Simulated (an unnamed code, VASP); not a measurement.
# InGaSbAs: VASP beside the unnamed code

Wanted: the spread between two codes on one cell, functional and k mesh. The cell is taken from a series of runs on this material, whose earlier steps may have relaxed, scaled, displaced or heated it; both programs get it as it stands.

Method: plane waves, with VASP 6.6.1 beside it; PBEsol, in the unnamed code.

**1. Starting point**

The cell holds 16 atoms: 4 In, 4 As, 4 Ga and 4 Sb. Cell: a = 4.324 Å, b = 4.312 Å, c = 24.351 Å, α = 90.0°, β = 90.0°, γ = 90.0°. It derives from InAs. The structure's axis is c.

**2. The unnamed code: single point, PBEsol**

The unnamed code runs on its default PAW (the set named soft_2) files.

A single point takes one fixed geometry, so differences don't come from the geometry; what else differs is listed under the comparison.

The input, input.yaml:

```yaml
crystal:
  lattice:
    - [4.3242843625, 0.0, 0.0]
    - [0.0, 4.311558158, 0.0]
    - [0.0, 0.0, 24.3508292488]
  atoms:
    - { symbol: In, position: [0.0, 0.0, 0.0336366877] }
    - { symbol: As, position: [0.5, 0.0, 0.0956110235] }
    - { symbol: In, position: [0.5, 0.5, 0.1582505187] }
    - { symbol: As, position: [0.0, 0.5, 0.2202175609] }
    - { symbol: In, position: [0.0, 0.0, 0.2826697425] }
    - { symbol: As, position: [0.5, 0.0, 0.3447045049] }
    - { symbol: In, position: [0.5, 0.5, 0.4070319625] }
    - { symbol: As, position: [0.0, 0.5, 0.469649297] }
    - { symbol: Ga, position: [0.0, 0.0, 0.5235295982] }
    - { symbol: Sb, position: [0.5, 0.0, 0.5860242242] }
    - { symbol: Ga, position: [0.5, 0.5, 0.6486489668] }
    - { symbol: Sb, position: [0.0, 0.5, 0.7112173483] }
    - { symbol: Ga, position: [0.0, 0.0, 0.7740534395] }
    - { symbol: Sb, position: [0.5, 0.0, 0.8365281804] }
    - { symbol: Ga, position: [0.5, 0.5, 0.8995411687] }
    - { symbol: Sb, position: [0.0, 0.5, 0.9614606755] }
kpoints:
  mp_grid: { grid: [6, 6, 2] }
  band_path:
    path:
      - [[0.0, 0.0, 0.0], [0.5, 0.0, 0.0], [0.5, 0.5, 0.0], [0.0, 0.5, 0.0], [0.0, 0.0, 0.0], [0.0, 0.0, 0.5], [0.5, 0.0, 0.5], [0.5, 0.5, 0.5], [0.0, 0.5, 0.5], [0.0, 0.0, 0.5]]
      - [[0.5, 0.0, 0.0], [0.5, 0.0, 0.5]]
      - [[0.0, 0.5, 0.0], [0.0, 0.5, 0.5]]
      - [[0.5, 0.5, 0.0], [0.5, 0.5, 0.5]]
    npoints: 10
hamiltonian:
  xc: pbesol
scf:
  occupations: { method: fermi_dirac, width: 0.02 }
  n_extra_bands: 9
output:
  eigenvalues: true
  write_density: true
  write_potential: true
  elf: true
  volumetric_format: npy
```

Launch:

```console
dft run input.yaml --threads 3 --pin off --max-ram 92160MiB --backend cuda --devices 1 --max-vram 13GiB --events-out ev --progress --plain --runs-dir out
```

Numbers of over 12 decimals in the logs are rounded to 6 here.

Log:

```text
scf.n_extra_bands = 9 over 112 filled bands (N_el = 224.0): the run solves 121 bands
GPUs: using 1 of 1 available (devices: 1).
Engine: dft, x86_64-unknown-linux-gnu
Pseudopotentials: kind: paw
Pseudopotential: In, paw, valence charge 13, recommended cutoff 420 eV (normal), In.paw
Pseudopotential: As, paw, valence charge 15, recommended cutoff 420 eV (normal), As.paw
Pseudopotential: Ga, paw, valence charge 13, recommended cutoff 420 eV (normal), Ga.paw
Pseudopotential: Sb, paw, valence charge 15, recommended cutoff 420 eV (normal), Sb.paw
Functional definition: PBEsol
  exchange = pbesol_x
  correlation = pbesol_c
device memory: the entry about to start is reckoned to put 8.0 GiB on a device that reports 60.6 GiB free (of which the cap on the GPU budget leaves the run 13.0 GiB)
GPU FFT provider: cuFFT
GPU libraries: cuBLAS 13.8.2, cuFFT 12.4.0, cuSOLVER 12.3.4
Crystal: 16 atoms, lattice volume = 454.007 Å³
Basis set: ecut = 420 eV, 8817 PW (Γ)
Bands: 121, of which v1, the nominal top of the filled ones, is band 112 counted from 1 (111 counted from 0)
Symmetry: 4 space group operations
Space group: Pmm2 (ITA 25), of the structure as read, at distance tolerance 7.7e-5 Å
k-points: 32 of 72
Non-local potential: In, projectors of the file, l = 0: 2, l = 1: 2, l = 2: 2, l = 3: 2
Non-local potential: As, projectors of the file, l = 0: 2, l = 1: 2, l = 2: 3, l = 3: 1
Non-local potential: Ga, projectors of the file, l = 0: 2, l = 1: 2, l = 2: 3, l = 3: 1
Non-local potential: Sb, projectors of the file, l = 0: 2, l = 1: 2, l = 2: 2, l = 3: 2
PAW form: soft (Blöchl's): semilocal exchange-correlation on the pseudo side does not see the compensation charge
PAW frozen core: In, regenerated for the run's functional, and the local potential with it (the file was generated under x = pbe(κ = 0.804, μ = 0.219515), c = pbe(β = 0.066725))
PAW frozen core: As, regenerated for the run's functional, and the local potential with it (the file was generated under x = pbe(κ = 0.804, μ = 0.219515), c = pbe(β = 0.066725))
PAW frozen core: Ga, regenerated for the run's functional, and the local potential with it (the file was generated under x = pbe(κ = 0.804, μ = 0.219515), c = pbe(β = 0.066725))
PAW frozen core: Sb, regenerated for the run's functional, and the local potential with it (the file was generated under x = pbe(κ = 0.804, μ = 0.219515), c = pbe(β = 0.066725))
PAW one-centre angular grid: In, 590 points (default); XC on 64 Gauss nodes
PAW one-centre angular grid: As, 590 points (default); XC on 64 Gauss nodes
PAW one-centre angular grid: Ga, 590 points (default); XC on 64 Gauss nodes
PAW one-centre angular grid: Sb, 590 points (default); XC on 64 Gauss nodes
Initial density: superposition of atomic densities (neutral atoms: chi_scale 0, normalization atom), corrected by the library's trained network
Initial wavefunctions: pseudopotential atomic-orbital guess
GPU buffer pool allocated for 162000 grid points (all kernels)
GPU transforms: local potential and band sums: pruned to the plane-wave sphere, on 30×30×180
Functional: x = pbesol(κ = 0.804, μ = 0.123457), c = pbesol(β = 0.046)
SCF iter   1: F=—  HF=-81961.331553 eV  |F-HF|=—  |Δ(HF+E_count)|=         —  Δρ=3.75e-3  dr2=1.12e-1  ethr=1.77e-3  ⟨swp⟩=6.2  Hψ=15531  notcnv=0
preconditioner: auto → LDOS  [insulator: Δε(μ)=0.052 eV  Ē_g=12.348 eV  σ=0.020 eV  W_gap=0.57  n_scr=114 (ndim 8)  ℏωp=20.9 eV  f_vac=0.099  D(μ)=0.58/eV (n_scr^D=2)  ε∞_Penn≈3.9  β→1.0]
SCF iter   2: F=—  HF=-81961.322179 eV  |F-HF|=—  |Δ(HF+E_count)|=   9.37e-3  Δρ=2.92e-3  dr2=8.31e-2  ethr=4.98e-5  ⟨swp⟩=3.0  Hψ=8833  notcnv=0  defer=63
SCF iter   3: F=—  HF=-81961.293634 eV  |F-HF|=—  |Δ(HF+E_count)|=   2.85e-2  Δρ=4.42e-4  dr2=2.13e-3  ethr=3.71e-5  ⟨swp⟩=3.1  Hψ=7840  notcnv=0  defer=63
SCF iter   4: F=—  HF=-81961.292522 eV  |F-HF|=—  |Δ(HF+E_count)|=   1.11e-3  Δρ=1.69e-4  dr2=5.50e-4  ethr=9.52e-7  ⟨swp⟩=2.0  Hψ=7547  notcnv=0  defer=63
SCF iter   5: F=—  HF=-81961.292765 eV  |F-HF|=—  |Δ(HF+E_count)|=   2.43e-4  Δρ=6.43e-5  dr2=1.16e-4  ethr=2.46e-7  ⟨swp⟩=2.0  Hψ=4969  notcnv=0  defer=63
SCF iter   6: F=—  HF=-81961.292045 eV  |F-HF|=—  |Δ(HF+E_count)|=   7.20e-4  Δρ=2.01e-5  dr2=5.14e-6  ethr=5.18e-8  ⟨swp⟩=2.0  Hψ=4398  notcnv=0  defer=63
SCF iter   7: F=—  HF=-81961.293619 eV  |F-HF|=—  |Δ(HF+E_count)|=   1.57e-3  Δρ=7.39e-6  dr2=4.37e-7  ethr=2.29e-9  ⟨swp⟩=2.0  Hψ=7287  notcnv=0  defer=63
SCF iter   8: F=-81961.293619 eV  HF=-81961.293619 eV  |F-HF|=7.51e-9  |Δ(HF+E_count)|=   1.30e-7  Δρ=2.70e-6  dr2=4.62e-8  ethr=4.46e-11  ⟨swp⟩=8.0  Hψ=14423  notcnv=0
SCF 1 converged in 8 iterations: F = -81961.293619 eV  dr2 = 4.62e-8
  greatest PAW one-centre occupation: 0.999 electrons in one spin orbital (limit 2), on the As atom at site 7 (counted from 0), in its partial waves of l = 2
device memory: the entry about to start is reckoned to put 7.4 GiB on a device that reports 62.3 GiB free (of which the cap on the GPU budget leaves the run 13.0 GiB)
NSCF: frozen V_eff on 124 k-points
SCF converged after 8 iterations
Free energy (F): -81961.293619 eV
Harris-Foulkes:  -81961.293619 eV  (|F-HF|=7.51e-9)
Internal energy: -81961.292761 eV  (E = F + TS)
E sigma→0 (E₀):  -81961.293190 eV
Entropy (-TS):   -0.000859 eV (-0.054 meV/atom)
Fermi energy:    7.694848 eV
--- Per-component energies (eV) ---
  E_band       = -2343.695089
  E_kinetic    = 2681.183998
  E_local      = -29075.680006  (includes V_loc(G=0)·N_el)
  E_nonlocal   = 1962.004280
  E_hartree    = 13669.395867
  E_xc         = -1990.542214
  E_vxc        = -1332.939127  (∫ρ·V_xc dr)
  E_paw        = -49309.532797  (= ΣΔE_a)
  E_vpaw       = -3917.062146  (= ΣTr[D̂ρ^β])
  E_aug_tail   = -0.000308  (compensation charges beyond the density's cutoff)
  E_ewald      = -19907.710244
  E_core_change = 9.588664  (= ΣΔE_core)
  E_smearing   = -0.000859  (= −TS)
  E_closure    = -0.000000  (closes the sum)
  Σ components = -81961.293619   (vs F -81961.293619, Δ=0.00e0)
--- Band table (eV; the first three rows and the last of 32) ---
  k-point 0: bands = [... 108 lower, 6.9832, 7.2750, 7.5038, 7.5722, 7.7115, 8.5494, 8.6015, 8.7461, ... 5 higher]
  k-point 1: bands = [... 108 lower, 7.1745, 7.1837, 7.5022, 7.6693, 8.2387, 8.3382, 8.5517, 8.7013, ... 5 higher]
  k-point 2: bands = [... 108 lower, 6.9264, 7.0318, 7.1338, 7.4588, 8.5624, 8.7058, 8.8824, 8.9387, ... 5 higher]
  k-point 31: bands = [... 108 lower, 5.0134, 5.0336, 5.0375, 5.0533, 8.9265, 8.9768, 9.0329, 9.1022, ... 5 higher]
```

It took 10 s on 1 × NVIDIA H100 80GB HBM3 (shared by up to 6 runs) with 3 threads of AMD EPYC 7R13 (Zen 3), shared host; peak memory 1.7 GiB.

In the SCF lines HF is the Harris–Foulkes energy and dr2 the Hartree energy of the density residual, in eV; the loop may stop once dr2 is under the threshold and the program's other checks hold. Hψ counts applications of the Hamiltonian.

**3. VASP: single point, PBEsol**

The same cell, functional, mesh and smearing now go to VASP, with its own data sets.

Lines of VASP's logs that name or quote its potential files are left out.

The input, INCAR:

```
SYSTEM = InGaSbAs
PREC = Accurate
ENCUT = 400
EDIFF = 1E-06
NELM = 120
ISMEAR = -1
SIGMA = 0.02
LREAL = .FALSE.
ALGO = Normal
GGA = PS
NBANDS = 89
LORBIT = 11
LWAVE = .FALSE.
LCHARG = .FALSE.
ISIF = 2
LASPH = .TRUE.
GGA_COMPAT = .FALSE.
KPAR = 4
```

The input, POSCAR:

```
InGaSbAs
1.0
    4.3242843625      0.0000000000      0.0000000000
    0.0000000000      4.3115581580      0.0000000000
    0.0000000000      0.0000000000     24.3508292488
In As Ga Sb
4 4 4 4
Direct
    0.0000000000      0.0000000000      0.0336366877
    0.5000000000      0.5000000000      0.1582505187
    0.0000000000      0.0000000000      0.2826697425
    0.5000000000      0.5000000000      0.4070319625
    0.5000000000      0.0000000000      0.0956110235
    0.0000000000      0.5000000000      0.2202175609
    0.5000000000      0.0000000000      0.3447045049
    0.0000000000      0.5000000000      0.4696492970
    0.0000000000      0.0000000000      0.5235295982
    0.5000000000      0.5000000000      0.6486489668
    0.0000000000      0.0000000000      0.7740534395
    0.5000000000      0.5000000000      0.8995411687
    0.5000000000      0.0000000000      0.5860242242
    0.0000000000      0.5000000000      0.7112173483
    0.5000000000      0.0000000000      0.8365281804
    0.0000000000      0.5000000000      0.9614606755
```

The input, KPOINTS:

```
Automatic mesh
0
Gamma
6 6 2
0 0 0
```

Potentials, in the order of the species: In_d, As, Ga_d and Sb (PBE family, release 64).

Launch:

```console
mpirun -np 4 vasp_std
```

Log:

```text
[banner, memory and clock lines left out]
running    4 mpi-ranks, on    1 nodes
 distrk:  each k-point on    1 cores,    4 groups
 distr:  one band on    1 cores,    1 groups

 POSCAR found type information on POSCAR InAsGaSb
 POSCAR found :  4 types and      16 ions
|                                                                             |
|               ----> ADVICE to this user running VASP <----                  |
|                                                                             |
|     You enforced a specific xc type in the INCAR file but a different       |
|     [... a line on the potential file left out ...]
|     I HOPE YOU KNOW WHAT YOU ARE DOING!                                     |
|                                                                             |

 LDA part: xc-table for (Slater+PW92), standard interpolation
 POSCAR, INCAR and KPOINTS ok, starting setup
 FFT: planning ... GRIDC
 FFT: planning ... GRID_SOFT
 FFT: planning ... GRID
 WAVECAR not read
 entering main loop
       N       E                     dE             d eps       ncg     rms          rms(c)
DAV:   1     0.133742583552E+04    0.13374E+04   -0.51586E+04  5744   0.165E+03
DAV:   2     0.176087225416E+03   -0.11613E+04   -0.11201E+04  6104   0.474E+02
DAV:   3    -0.485890808096E+02   -0.22468E+03   -0.21395E+03  6506   0.199E+02
DAV:   4    -0.669994663813E+02   -0.18410E+02   -0.18025E+02  7084   0.544E+01
DAV:   5    -0.679287840962E+02   -0.92932E+00   -0.92413E+00  8040   0.129E+01    0.121E+01
DAV:   6    -0.666196238361E+02    0.13092E+01   -0.24332E+00  7847   0.118E+01    0.597E+00
DAV:   7    -0.664310063696E+02    0.18862E+00   -0.13433E+00  7887   0.453E+00    0.168E+00
DAV:   8    -0.664156554126E+02    0.15351E-01   -0.14584E-01  7406   0.265E+00    0.101E+00
DAV:   9    -0.664192357589E+02   -0.35803E-02   -0.33254E-02  7830   0.886E-01    0.700E-01
DAV:  10    -0.664187150219E+02    0.52074E-03   -0.60065E-03  7488   0.626E-01    0.311E-01
DAV:  11    -0.664189977623E+02   -0.28274E-03   -0.17993E-03  7672   0.330E-01    0.465E-02
DAV:  12    -0.664190383094E+02   -0.40547E-04   -0.39050E-04  8560   0.980E-02    0.569E-02
DAV:  13    -0.664190481903E+02   -0.98809E-05   -0.34384E-05  7296   0.253E-02    0.274E-02
DAV:  14    -0.664190500525E+02   -0.18621E-05   -0.65111E-06  6352   0.215E-02    0.109E-02
DAV:  15    -0.664190507370E+02   -0.68452E-06   -0.17767E-06  4336   0.110E-02
   1 F= -.66419051E+02 E0= -.66418623E+02  d E =-.855636E-03
```

From OUTCAR (step 3):

```text
ion  position               nearest neighbor table
   1  0.000  0.000  0.034-   5 2.64   5 2.64  16 2.78  16 2.78
   2  0.500  0.500  0.158-   6 2.64   6 2.64   5 2.64   5 2.64
   3  0.000  0.000  0.283-   7 2.64   7 2.64   6 2.64   6 2.64
   4  0.500  0.500  0.407-   7 2.64   7 2.64   8 2.65   8 2.65
   5  0.500  0.000  0.096-   1 2.64   1 2.64   2 2.64   2 2.64
   6  0.000  0.500  0.220-   2 2.64   2 2.64   3 2.64   3 2.64
   7  0.500  0.000  0.345-   4 2.64   4 2.64   3 2.64   3 2.64
   8  0.000  0.500  0.470-   9 2.52   9 2.52   4 2.65   4 2.65
   9  0.000  0.000  0.524-   8 2.52   8 2.52  13 2.64  13 2.64
  10  0.500  0.500  0.649-  13 2.64  13 2.64  14 2.65  14 2.65
  11  0.000  0.000  0.774-  14 2.64  14 2.64  15 2.64  15 2.64
  12  0.500  0.500  0.900-  16 2.64  16 2.64  15 2.65  15 2.65
  13  0.500  0.000  0.586-  10 2.64  10 2.64   9 2.64   9 2.64
  14  0.000  0.500  0.711-  11 2.64  11 2.64  10 2.65  10 2.65
  15  0.500  0.000  0.837-  11 2.64  11 2.64  12 2.65  12 2.65
  16  0.000  0.500  0.961-  12 2.64  12 2.64   1 2.78   1 2.78

  LATTYP: Found a simple orthorhombic cell.
 ALAT       =     4.3115581580
 B/A-ratio  =     1.0029516486
 C/A-ratio  =     5.6478025708

 Subroutine GETGRP returns: Found  4 space group operations
 (whereof  4 operations were pure point group operations)

The static configuration has the point symmetry C_2v.

 Found     32 irreducible k-points:

   k-points           NKPTS =     32   k-points in BZ     NKDIM =     32   number of bands    NBANDS=     89

   dimension x,y,z NGX =    28 NGY =   28 NGZ =  160
   dimension x,y,z NGXF=    56 NGYF=   56 NGZF=  320

   ENCUT  =  400.0 eV  29.40 Ry    5.42 a.u.   7.05  7.03 39.71*2*pi/ulx,y,z

   NELECT =     144.0000    total number of electrons

 k-points in reciprocal lattice and weights: Automatic mesh
   0.00000000  0.00000000  0.00000000       0.014
   0.16666667  0.00000000  0.00000000       0.028
   0.33333333  0.00000000  0.00000000       0.028
   0.50000000  0.00000000  0.00000000       0.014
   0.00000000  0.16666667  0.00000000       0.028
   0.16666667  0.16666667  0.00000000       0.056
   0.33333333  0.16666667  0.00000000       0.056
   0.50000000  0.16666667  0.00000000       0.028
   0.00000000  0.33333333  0.00000000       0.028
[...]
0.33333333  0.50000000  0.50000000       0.028
   0.50000000  0.50000000  0.50000000       0.014

 average (electrostatic) potential at core
       1 -96.4895       2 -96.5069       3 -96.4901       4 -96.4724       5 -49.6193
       6 -49.5713       7 -49.5591       8 -49.6793       9 -65.7033      10 -65.6257
      11 -65.6329      12 -65.6478      13 -87.5306      14 -87.5763      15 -87.5766
      16 -87.4536

 E-fermi :   4.6419

 k-point     1 :       0.0000    0.0000    0.0000
  band No.  band energies     occupation
    ...
     69       3.9265      2.00000
     70       4.2281      2.00000
     71       4.4500      1.99986
     72       4.5188      1.99575
     73       4.6587      0.60251
     74       5.4852      0.00000
     75       5.5391      0.00000
     76       5.6835      0.00000
     77       5.8217      0.00000
     78       6.0316      0.00000
    ...

 k-point     2 :       0.1667    0.0000    0.0000
  band No.  band energies     occupation
    ...
     68       3.7988      2.00000
     69       3.9338      2.00000
     70       3.9709      2.00000
     71       4.0263      2.00000
     72       4.5729      1.93843
     73       5.3759      0.00000
     74       5.5905      0.00000
     75       5.8450      0.00000
     76       5.9252      0.00000
     77       6.1204      0.00000
    ...

 k-point     3 :       0.3333    0.0000    0.0000
  band No.  band energies     occupation
    ...
     68       3.4271      2.00000
     69       3.4432      2.00000
     70       3.6479      2.00000
     71       3.8440      2.00000
     72       4.2985      2.00000
     73       5.1740      0.00000
     74       5.4530      0.00000
     75       5.7655      0.00000
     76       5.7948      0.00000
     77       6.1611      0.00000
    ...

  Total       -0.0005218      0.0148313     -0.0086970      0.0000000      0.0000000      0.0000000
  in kB       -0.0018416      0.0523392     -0.0306915      0.0000000      0.0000000      0.0000000
  external PRESSURE =       0.0066020 kB  Pullay stress =       0.0000000 kB

  energy-cutoff  :      400.00
  volume of cell :      454.01
      direct lattice vectors                 reciprocal lattice vectors
     4.324284363  0.000000000  0.000000000     0.231252137  0.000000000  0.000000000
     0.000000000  4.311558158  0.000000000     0.000000000  0.231934712  0.000000000
     0.000000000  0.000000000 24.350829249     0.000000000  0.000000000  0.041066363

 POSITION                                       TOTAL-FORCE (eV/Angst)
 -----------------------------------------------------------------------------------
      0.00000      0.00000      0.81908         0.000000      0.000000     -0.006588
      2.16214      2.15578      3.85353         0.000000      0.000000     -0.001848
      0.00000      0.00000      6.88324         0.000000      0.000000     -0.001975
      2.16214      2.15578      9.91157         0.000000      0.000000     -0.002392
      2.16214      0.00000      2.32821         0.000000      0.000000      0.002258
      0.00000      2.15578      5.36248         0.000000      0.000000      0.002158
      2.16214      0.00000      8.39384         0.000000      0.000000      0.002372
      0.00000      2.15578     11.43635         0.000000      0.000000      0.002048
      0.00000      0.00000     12.74838         0.000000      0.000000     -0.000943
      2.16214      2.15578     15.79514         0.000000      0.000000     -0.004141
      0.00000      0.00000     18.84884         0.000000      0.000000     -0.004669
      2.16214      2.15578     21.90457         0.000000      0.000000     -0.003141
      2.16214      0.00000     14.27018         0.000000      0.000000      0.003955
      0.00000      2.15578     17.31873         0.000000      0.000000      0.002804
      2.16214      0.00000     20.37015         0.000000      0.000000      0.002854
      0.00000      2.15578     23.41236         0.000000      0.000000      0.007247
 -----------------------------------------------------------------------------------
    total drift:                                0.000000      0.000000      0.000373

  FREE ENERGIE OF THE ION-ELECTRON SYSTEM (eV)
  ---------------------------------------------------
  free  energy   TOTEN  =       -66.4190507370 eV

  energy  without entropy=      -66.4181951007  energy(sigma->0) =      -66.41862292

 total charge
# of ion       s       p       d       tot
------------------------------------------
    1        0.861   0.735   9.876  11.472
    2        0.850   0.715   9.886  11.451
    3        0.849   0.716   9.886  11.451
    4        0.850   0.718   9.885  11.453
    5        1.226   1.542   0.022   2.790
    6        1.225   1.548   0.021   2.794
    7        1.225   1.548   0.021   2.794
    8        1.225   1.529   0.024   2.778
    9        0.900   0.735   9.973  11.608
   10        0.909   0.773   9.963  11.645
   11        0.909   0.772   9.963  11.644
   12        0.908   0.768   9.965  11.641
   13        1.131   1.345   0.027   2.503
   14        1.131   1.338   0.028   2.497
   15        1.132   1.338   0.028   2.497
   16        1.132   1.353   0.024   2.509
--------------------------------------------------
tot         16.465  17.473  79.591 113.528

[... 3 further parts left out ...]
```

The run ends at a pressure of 0.00 GPa, with forces up to 0.0072 eV/Å.

**4. Differences**

Known differences besides the potentials themselves: the data sets hold 224 valence electrons in the unnamed code (on its default PAW (the set named soft_2) files) and 144 in VASP; the cutoff is 420 eV in the unnamed code and 400 eV in VASP; the unnamed code makes its cores anew for this functional, VASP keeps those of its PBE data sets. Total energies have different zeros and are not compared.

Both answers:

| quantity | unnamed code | VASP | difference |
| --- | --- | --- | --- |
| gap on the k mesh (eV) | 0.042 | 0.042 | 0.000 |

A gap on the mesh is an upper bound, since the band edges may lie between its points.

**5. Results**

```
difference in gap on the k mesh (single point, PBEsol) : -1.8e-4 eV
```

The difference in gap on the k mesh is -1.8e-4 eV (single point, PBEsol), within the 0.08 eV picked in this series as the mark of a large difference. The data sets hold unlike numbers of valence electrons (224 in the unnamed code and 144 in VASP), so part of the differences may come from the potentials. How closely two codes agree says nothing of how well the functional describes the real material.

[Lines on the potential files, build, host, timing and source positions are cut from VASP's logs without a mark.]

[Logs are printed without paths, hosts, clocks, repeated set-up lines and the standing remarks that a program may print on its own settings, such as how far it seeks lower states.]

[Hosts, paths, dates, database ids (printed as entryN), source tags and the programs' standing remarks are cut or masked in the printed files.]

[VASP runs that did not converge can be left out without a line of their own.]
